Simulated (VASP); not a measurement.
## Ag: relaxation of cell and atoms with PBE

Ag:

```
Ag
1.0
     2.49167    0.00000    0.00000
    -1.24583    2.15785    0.00000
     0.00000    0.00000    2.39705
Ag
1
Direct
  0.00000 0.00000 0.00000
```

This isn't the form of Ag at room conditions, which is fcc.

| Property | Result |
| --- | --- |
| Program | VASP 6.6.1 |
| Task | relaxation of cell and atoms |
| Functional | PBE |
| Potentials or basis | VASP PAW PBE potentials, release 64 (Ag) |
| Cutoff | 600 eV |
| k mesh | 18 × 18 × 16 |
| Occupations | fermi-dirac, width 0.08 eV |
| Spin | no spin polarisation |
| Target pressure | 100 GPa |
| Dipole correction | no |
| Further INCAR settings | ALGO = Normal; EDIFF = 1e-06; IBRION = 2; EDIFFG = -0.005; NSW = 32; ISIF = 3 |
| Target pressure | 100 GPa |

```yaml
Relaxed_volume: 12.86 Å³/atom
Relaxed_cell: a = 2.490 Å, b = 2.490 Å, c = 2.395 Å, α = 90.00°, β = 90.00°, γ = 120.00°
Space_group_after_relaxing_to_0.05_Å: P6/mmm (No. 191)
Energy_change_on_relaxing_the_enthalpy_is_what_falls: +16.1 meV/atom
Ionic_steps: 7
Pressure_after_relaxing: 100.0 GPa
Band_gap_on_the_k_mesh: none (metal or under the smearing width)
```

Step by step:
```csv
step,energy change (eV),largest force (eV/Å),pressure (GPa),volume (Å³)
1,0.0000,0.0000,98.93,12.89
2,0.1019,0.0000,105.53,12.73
3,0.0167,0.0000,100.08,12.86
4,0.0156,0.0000,99.94,12.86
5,0.0161,0.0000,99.95,12.86
6,0.0162,0.0000,99.98,12.86
7,0.0161,0.0000,99.98,12.86
```

Final structure:
```yaml
crystal:
  lattice:
    - [2.49022, 0.00000, 0.00000]
    - [-1.24511, 2.15659, 0.00000]
    - [0.00000, 0.00000, 2.39500]
  atoms:
    - { symbol: Ag, position: [0.00000, 0.00000, 0.00000] }
```

Levels at points of the mesh, in eV from the Fermi level:
| k point | band 4 | band 5 | band 6 | band 7 | band 8 | band 9 |
| --- | --- | --- | --- | --- | --- | --- |
| (0.00, 0.00, 0.00) | -6.28 | -2.97 | -2.97 | 16.20 | 16.69 | 23.51 |
| (0.50, 0.00, 0.00) | -3.42 | -2.59 | -1.29 | 5.49 | 14.50 | 19.83 |
| (0.00, 0.00, 0.50) | -4.80 | -4.80 | -2.59 | 3.59 | 20.23 | 23.82 |
| (0.50, 0.00, 0.50) | -2.43 | -1.73 | 5.09 | 5.33 | 13.57 | 14.55 |

Run time: 42 s on 1 thread of Intel(R) Xeon(R) 6975P-C (Granite Rapids), with other jobs on the host, peak memory 0.17 GiB.

Caveat: the cell is relaxed towards a set pressure, so the enthalpy falls and the energy may rise.
